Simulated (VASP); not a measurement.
# Zr3TiO8 (Pmm2) in VASP: single point with PBE

Aim: the single point of Zr3TiO8 with PBE.

Everything below comes from runs of VASP 6.6.1. Logs are shortened: lines on timing, memory, paths and dates and some standing lists are left out, and cuts for length are marked.

### 1 The cell of the first run

The structure is orthorhombic, space group Pmm2 (No. 25). Conventional cell: a = 3.549 Å, b = 7.100 Å, c = 5.243 Å, α = 90.00°, β = 90.00°, γ = 90.00°. Within 2.5 Å of Ti (site symmetry mm2) lie 8 O at 1.91 to 2.44 Å. Within 2.6 Å of Zr (site symmetry m) lie 8 O at 1.99 to 2.54 Å. Zr (site symmetry mm2) has 8 O at 2.05 to 2.38 Å within 2.7 Å. Within 2.5 Å of O (site symmetry m) lie 1 Ti at 1.91 Å and 3 Zr at 2.11 to 2.44 Å. Within 2.6 Å of O (site symmetry mm2) lie 2 Zr at 1.99 Å and 2 Ti at 2.44 Å and 5 O at 2.52 to 2.57 Å. Within 2.6 Å of O (site symmetry mm2) lie 2 Ti at 1.97 Å and 1 O at 2.52 Å and 2 Zr at 2.54 Å. O (site symmetry m) has 3 Zr at 2.04 to 2.38 Å and 1 Ti at 2.43 Å and 6 O at 2.56 to 2.68 Å within 2.7 Å. Within 2.8 Å of O (site symmetry mm2) lie 4 Zr at 2.08 to 2.37 Å and 6 O at 2.61 to 2.64 Å.

### 2 Single point, PBE

File INCAR:

```
SYSTEM = Zr3TiO8
ALGO = Normal
EDIFF = 1E-6
ENCUT = 600
GGA = PE
GGA_COMPAT = .False.
ISIF = 2
ISMEAR = -1
LASPH = .True.
LCHARG = .True.
LELF = .True.
LREAL = .False.
LVHAR = .True.
LWAVE = .False.
NBANDS = 60
NELM = 120
PREC = Accurate
SIGMA = 0.02
```

File KPOINTS:

```
k-points
0
Gamma
  8 4 6
  0 0 0
```

File POSCAR:

```
Zr3TiO8
1.0
    3.5488814543      0.0000000000      0.0000000000
    0.0000000000      7.1003557193      0.0000000000
    0.0000000000      0.0000000000      5.2434064543
Ti Zr O
1 3 8
Direct
    0.5000000000      0.0000000000      0.4917830152
    0.0000000000      0.7501076053      0.0003932312
    0.5000000000      0.5000000000      0.5082243347
    0.0000000000      0.2498923947      0.0003932312
    0.5000000000      0.7623645593      0.3205772167
    0.0000000000      0.0000000000      0.1732595173
    0.0000000000      0.0000000000      0.6547038708
    0.5000000000      0.7508152739      0.8089516879
    0.5000000000      0.2376354407      0.3205772167
    0.0000000000      0.5000000000      0.2075842480
    0.0000000000      0.5000000000      0.7046007423
    0.5000000000      0.2491847261      0.8089516879
```

Potentials or basis: VASP PAW PBE potentials, release 64 (Ti_sv, Zr_sv, O).

Command:

```bash
$ cat potpaw_PBE.64/Ti_sv/POTCAR potpaw_PBE.64/Zr_sv/POTCAR potpaw_PBE.64/O/POTCAR > POTCAR
$ mpirun -np 1 vasp_std > vasp.out
```

OUTCAR:

```text
SYSTEM = Zr3TiO8
   EDIFF = 1E-6
   ENCUT = 600
   GGA = PE
   ISIF = 2
   ISMEAR = -1
   LASPH = .True.
   LREAL = .False.
   NELM = 120
   PREC = Accurate

 ion  position               nearest neighbor table
   1  0.500  0.000  0.492-   5 1.91   9 1.91   7 1.97   7 1.97  12 2.43   8 2.43   6 2.44   6 2.44

   2  0.000  0.750  0.000-   6 1.99   8 2.04   8 2.04  10 2.08  11 2.36   5 2.44   5 2.44   7 2.54
                             4 3.55   4 3.55   3 3.60   3 3.60   3 3.66   3 3.66
   3  0.500  0.500  0.508-  11 2.05  11 2.05   5 2.11   9 2.11  10 2.37  10 2.37   8 2.38  12 2.38
                             2 3.60   4 3.60   2 3.60   4 3.60   2 3.66   4 3.66   2 3.66   4 3.66
   4  0.000  0.250  0.000-   6 1.99  12 2.04  12 2.04  10 2.08  11 2.36   9 2.44   9 2.44   7 2.54
                             2 3.55   2 3.55   3 3.60   3 3.60   3 3.66   3 3.66
   5  0.500  0.762  0.321-   1 1.91   3 2.11   2 2.44   2 2.44
   6  0.000  0.000  0.173-   2 1.99   4 1.99   1 2.44   1 2.44
   7  0.000  0.000  0.655-   1 1.97   1 1.97   4 2.54   2 2.54
   8  0.500  0.751  0.809-   2 2.04   2 2.04   3 2.38   1 2.43
   9  0.500  0.238  0.321-   1 1.91   3 2.11   4 2.44   4 2.44
  10  0.000  0.500  0.208-   2 2.08   4 2.08   3 2.37   3 2.37
  11  0.000  0.500  0.705-   3 2.05   3 2.05   4 2.36   2 2.36
  12  0.500  0.249  0.809-   4 2.04   4 2.04   3 2.38   1 2.43

  LATTYP: Found a simple orthorhombic cell.
 ALAT       =     3.5488814543
 B/A-ratio  =     1.4774814323
 C/A-ratio  =     2.0007305994

  Lattice vectors:

 A1 = (  -3.5488814543,   0.0000000000,   0.0000000000)
 A2 = (   0.0000000000,   0.0000000000,   5.2434064543)
 A3 = (   0.0000000000,   7.1003557193,   0.0000000000)

Analysis of symmetry for initial positions (statically):
=====================================================================
 Subroutine PRICEL returns:
 Original cell was already a primitive cell.

 Routine SETGRP: Setting up the symmetry group for a
 simple orthorhombic supercell.

 Subroutine GETGRP returns: Found  4 space group operations
 (whereof  4 operations were pure point group operations)
 out of a pool of  8 trial point group operations.

The static configuration has the point symmetry C_2v.

Analysis of symmetry for dynamics (positions and initial velocities):
=====================================================================
 Subroutine PRICEL returns:
 Original cell was already a primitive cell.

 Routine SETGRP: Setting up the symmetry group for a
 simple orthorhombic supercell.

 Subroutine GETGRP returns: Found  4 space group operations
 (whereof  4 operations were pure point group operations)
 out of a pool of  8 trial point group operations.

The dynamic configuration has the point symmetry C_2v.

 Subroutine INISYM returns: Found  4 space group operations
 (whereof  4 operations are pure point group operations),
 and found     1 'primitive' translations

----------------------------------------------------------------------------------------

                                     Primitive cell

  volume of cell :     132.1250

  direct lattice vectors                    reciprocal lattice vectors
     3.548881454  0.000000000  0.000000000     0.281778925  0.000000000  0.000000000
     0.000000000  7.100355719  0.000000000     0.000000000  0.140838014  0.000000000
     0.000000000  0.000000000  5.243406454     0.000000000  0.000000000  0.190715713

  length of vectors
     3.548881454  7.100355719  5.243406454     0.281778925  0.140838014  0.190715713

  position of ions in fractional coordinates (direct lattice)
     0.500000000  0.000000000  0.491783015
     0.000000000  0.750107605  0.000393231
     0.500000000  0.500000000  0.508224335
     0.000000000  0.249892395  0.000393231
     0.500000000  0.762364559  0.320577217
     0.000000000  0.000000000  0.173259517
     0.000000000  0.000000000  0.654703871
     0.500000000  0.750815274  0.808951688
     0.500000000  0.237635441  0.320577217
     0.000000000  0.500000000  0.207584248
     0.000000000  0.500000000  0.704600742
     0.500000000  0.249184726  0.808951688

  ion indices of the primitive-cell ions
   primitive index   ion index
                 1           1
                 2           2
                 3           3
                 4           4
                 5           5
                 6           6
                 7           7
                 8           8
                 9           9
                10          10
                11          11
                12          12

----------------------------------------------------------------------------------------

 KPOINTS: k-points

Automatic generation of k-mesh.
 Grid dimensions read from file:
 generate k-points for:    8    4    6

 Generating k-lattice:

  Cartesian coordinates                     Fractional coordinates (reciprocal lattice)
     0.035222366  0.000000000  0.000000000     0.125000000  0.000000000  0.000000000
     0.000000000  0.035209504  0.000000000     0.000000000  0.250000000  0.000000000
     0.000000000  0.000000000  0.031785952     0.000000000  0.000000000  0.166666667

  Length of vectors
     0.035222366  0.035209504  0.031785952

  Shift w.r.t. Gamma in fractional coordinates (k-lattice)
     0.000000000  0.000000000  0.000000000

 Subroutine IBZKPT returns following result:
 ===========================================

 Found     60 irreducible k-points:

 Following reciprocal coordinates:
            Coordinates               Weight
  0.000000  0.000000  0.000000      1.000000
  0.125000  0.000000  0.000000      2.000000
  0.250000  0.000000  0.000000      2.000000
  0.375000  0.000000  0.000000      2.000000
  0.500000  0.000000  0.000000      1.000000
  0.000000  0.250000  0.000000      2.000000
[... 16 lines left out ...]
  0.250000  0.250000  0.166667      8.000000
  0.375000  0.250000  0.166667      8.000000
 [... further k-points ...]
   k-points           NKPTS =     60   k-points in BZ     NKDIM =     60   number of bands    NBANDS=     60
   number of dos      NEDOS =    301   number of ions     NIONS =     12
   total plane-waves  NPLWV =  70560
   dimension x,y,z NGX =    28 NGY =   60 NGZ =   42
   dimension x,y,z NGXF=    56 NGYF=  120 NGZF=   84
   ions per type =               1   3   8
   NGX,Y,Z   is equivalent  to a cutoff of  13.12, 14.05, 13.32 a.u.
   NGXF,Y,Z  is equivalent  to a cutoff of  26.23, 28.10, 26.63 a.u.
 SYSTEM =  Zr3TiO8
   PREC   = accura    normal or accurate (medium, high low for compatibility)
   ISTART =      0    job   : 0-new  1-cont  2-samecut
   ICHARG =      2    charge: 1-file 2-atom 10-const
   ISPIN  =      1    spin polarized calculation?
   LNONCOLLINEAR =      F non collinear calculations
   LSORBIT =      F    spin-orbit coupling
   LASPH  =      T    aspherical Exc in radial PAW
   ENCUT  =  600.0 eV  44.10 Ry    6.64 a.u.   7.09 14.18 10.47*2*pi/ulx,y,z
   NELM   =    120;   NELMIN=  2; NELMDL= -5     # of ELM steps
   EDIFF  = 0.1E-05   stopping-criterion for ELM
   LREAL  =      F    real-space projection
   EDIFFG = 0.1E-04   stopping-criterion for IOM
   NSW    =      0    number of steps for IOM
   IBRION =     -1    ionic relax: 0-MD 1-quasi-New 2-CG
   NFREE  =      0    steps in history (QN), initial steepest desc. (CG)
   ISIF   =      2    stress and relaxation
   ISYM   =      2    0-nonsym 1-usesym 2-fastsym
   POTIM  = 0.5000    time-step for ionic-motion
   TEBEG  =    0.0;   TEEND  =   0.0 temperature during run
   PSTRESS=    0.0 pullay stress
   NELECT =      96.0000    total number of electrons
   NUPDOWN=      -1.0000    fix difference up-down
   EMIN   =  10.00;   EMAX   =-10.00  energy-range for DOS
   EFERMI =   0.00;   METHOD = LEGACY
   ISMEAR =    -1;   SIGMA  =   0.02  broadening in eV -4-tet -1-fermi 0-gaus
   EFERMI_NEDOS =   21; number of points for ismear=-14 and -15
   IALGO  =     38    algorithm
   IMIX   =      4    mixing-type and parameters
     AMIX     =   0.40;   BMIX     =  1.00
     AMIX_MAG =   1.60;   BMIX_MAG =  1.00
  volume/ion in A,a.u.               =      11.01        74.30
  Fermi-wavevector in a.u.,A,eV,Ry     =   1.471760  2.781222 29.471256  2.166076
  Thomas-Fermi vector in A             =   2.586856
   LORBIT       =      0    0 simple, 1 ext, 2 COOP (PROOUT), +10 PAW based schemes
   GGA     = PE    functional components
   LHFCALC =     F    Hartree Fock is set to
   AEXX    =    0.0000 exact exchange contribution
   IVDW    =     0    specifies the selected vdW correction
   LEPSILON=     F    determine dielectric tensor
   LRPA    =     F    only Hartree local field effects (RPA)
 non-spin polarized calculation
  energy-cutoff  :      600.00
  volume of cell :      132.13
 maximum number of plane-waves:      4446
   NGX = 15   NGY = 29   NGZ = 21

 number of electron      96.0000018 magnetization

 Free energy of the ion-electron system (eV)
  ---------------------------------------------------
  ext. energy  EPLUGINS =         0.00000000
  ---------------------------------------------------
  free energy    TOTEN  =      -112.19782563 eV

  energy without entropy =     -112.19782563  energy(sigma->0) =     -112.19782563

 E-fermi :   6.7943     XC(G=0): -11.6212

 val. band max:        6.1907302183   @ k =   0.2500   0.5000   0.0000
 cond. band min:       8.8751974189   @ k =   0.5000   0.0000   0.0000
 fundamental gap:      2.6844672006
 Fermi energy:         6.7942725508

 k-point     1 :       0.0000    0.0000    0.0000
  band No.  band energies     occupation
      1     -50.5465      2.00000
      2     -41.5683      2.00000
      3     -41.2688      2.00000
      4     -41.2492      2.00000
      5     -26.8230      2.00000
      6     -26.7746      2.00000
[... 52 lines left out ...]
     59      11.6974      0.00000
     60      12.6655      0.00000

 k-point     2 :       0.1250    0.0000    0.0000
  band No.  band energies     occupation
      1     -50.5459      2.00000
      2     -41.5651      2.00000
      3     -41.2660      2.00000
      4     -41.2462      2.00000
      5     -26.8212      2.00000
      6     -26.7738      2.00000
[... 1383 lines left out ...]
      4     -41.2347      2.00000
      5     -26.8114      2.00000
      6     -26.7698      2.00000
[... 52 lines left out ...]
     59      11.6456      0.00000
     60      12.5386      0.00000

 [... further k-points ...]
[... 5 lines left out ...]
  --------------------------------------------------------------------------------------
  -------------------------------------------------------------------------------------
  Total        3.7654641      3.8307718      3.4342507      0.0000000      0.0000000      0.0000000
  in kB       45.6608481     46.4527831     41.6444810      0.0000000      0.0000000      0.0000000
  external PRESSURE =      44.5860374 kB  Pullay stress =       0.0000000 kB

 VOLUME and BASIS-vectors are now :
 -----------------------------------------------------------------------------
  energy-cutoff  :      600.00
  volume of cell :      132.13
      direct lattice vectors                 reciprocal lattice vectors
     3.548881454  0.000000000  0.000000000     0.281778925  0.000000000  0.000000000
     0.000000000  7.100355719  0.000000000     0.000000000  0.140838014  0.000000000
     0.000000000  0.000000000  5.243406454     0.000000000  0.000000000  0.190715713

 POSITION                                       TOTAL-FORCE (eV/Angst)
 -----------------------------------------------------------------------------------
      1.77444      0.00000      2.57862        -0.000000     -0.000000      0.050776
      0.00000      5.32603      0.00206        -0.000000     -0.057065      0.002344
      1.77444      3.55018      2.66483        -0.000000     -0.000000     -0.037105
      0.00000      1.77432      0.00206        -0.000000      0.057065      0.002344
      1.77444      5.41306      1.68092        -0.000000     -0.113276     -0.079746
      0.00000      0.00000      0.90847        -0.000000     -0.000000      0.075037
      0.00000      0.00000      3.43288        -0.000000     -0.000000      0.097523
      1.77444      5.33106      4.24166         0.000000      0.001391     -0.058667
      1.77444      1.68730      1.68092        -0.000000      0.113276     -0.079746
      0.00000      3.55018      1.08845        -0.000000     -0.000000      0.039545
      0.00000      3.55018      3.69451        -0.000000     -0.000000      0.046363
      1.77444      1.76930      4.24166         0.000000     -0.001391     -0.058667
 -----------------------------------------------------------------------------------
    total drift:                                0.000000      0.000000      0.000541

  FREE ENERGIE OF THE ION-ELECTRON SYSTEM (eV)
  ---------------------------------------------------
  free  energy   TOTEN  =      -112.1978256310 eV

  energy  without entropy=     -112.1978256310  energy(sigma->0) =     -112.19782563
```

It took 10 min on 1 thread of Intel Xeon 6975P-C, shared host; peak memory 0.58 GiB.

Results:

* Free energy: -112.1978 eV
* Pressure: 4.5 GPa
* Largest force: 0.139 eV/Å
* Band gap on the k mesh: 2.68 eV, indirect (least direct gap 2.83 eV)

Forces in eV/Å, atoms in the order of the input:
```
Ti   0.000  0.000  0.051
Zr   0.000 -0.057  0.002
Zr   0.000  0.000 -0.037
Zr   0.000  0.057  0.002
O    0.000 -0.113 -0.080
O    0.000  0.000  0.075
O    0.000  0.000  0.098
O    0.000  0.001 -0.059
O    0.000  0.113 -0.080
O    0.000  0.000  0.040
O    0.000  0.000  0.046
O    0.000 -0.001 -0.059
```

A k mesh can miss the band edges.
